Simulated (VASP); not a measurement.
VASP runs on SnTe (space group Fm-3m) share one base input (PBE GGA, plane waves, VASP's PBE PAW potentials (set 64)) and change the settings named in each case.

**POSCAR**
```
SnTe
4.4180170
  0.0000000000   0.7071068310   0.7071068310
  0.7071068310   0.0000000000   0.7071068310
  0.7071068310   0.7071068310   0.0000000000
Sn Te
1 1
Cart
  0.0000000000   0.0000000000   0.0000000000
  0.7071068310   0.7071068310   0.7071068310
```

### INCAR
```
SYSTEM=SnTe
PREC=Accurate; ENCUT=300; LREAL=F
LASPH=T
EDIFF=1E-6; NELM=100; ALGO=Normal
LMAXMIX=4
ISMEAR=0; SIGMA=0.136
GGA=PE
ISIF=2
LWAVE=F; LCHARG=F
```

**KPOINTS**
```
Automatic mesh
0
Gamma
6 6 6
0 0 0
```

POTCAR, in this order: Sn_d Te (PBE.64 set). Program: vasp_std.

```csv
change,E(σ→0) (eV/atom),pressure (GPa),−TS (eV)
base run,-3.7559,3.47,-0.0020
GGA = PS,-4.1677,0.75,-0.0015
"GGA_COMPAT = .FALSE., LNONCOLLINEAR = .TRUE., LSORBIT = .TRUE., MAGMOM = 0.0 0.0 0.0 0.0 0.0 0.0, program vasp_ncl",-3.8300,___,___
KPOINTS 7×7×7 Γ-centred mesh,-3.7587,___,___
```

### Question
What belongs in the gaps?

### Answer

- KPOINTS 7×7×7 Γ-centred mesh, pressure (GPa): 3.34
- KPOINTS 7×7×7 Γ-centred mesh, −TS (eV): 0.0000
- GGA_COMPAT = .FALSE., LNONCOLLINEAR = .TRUE., LSORBIT = .TRUE., MAGMOM = 0.0 0.0 0.0 0.0 0.0 0.0, program vasp_ncl, pressure (GPa): 3.44
- GGA_COMPAT = .FALSE., LNONCOLLINEAR = .TRUE., LSORBIT = .TRUE., MAGMOM = 0.0 0.0 0.0 0.0 0.0 0.0, program vasp_ncl, −TS (eV): -0.0007

Energies of different potentials or functionals have different zeros.  Unless said otherwise, spin-orbit coupling is left out, though it shifts the bands of the heavy elements here. At 300 eV the pressure can carry a Pulay error. The 6×6×6 mesh holds the L point, where the gap is smallest, and the 7×7×7 mesh misses it, so the fall of −TS to zero comes from the sampling and isn't a sign of convergence. The change of mesh also moves the pressure more than spin-orbit coupling does, so that small shift isn't converged.

Left out are runs that ran out of time, are held back, or changed the cell or the kind of run, fixed moments of cells without a moment, rows past the twelfth, gaps on odd meshes, pressures of charged cells and columns that move by less than the noise.

The structure comes from a computed database's SnTe entry; how it stands against other phases isn't given here. The cell was not relaxed at this level, its lattice was scaled by up to 2.5 %.
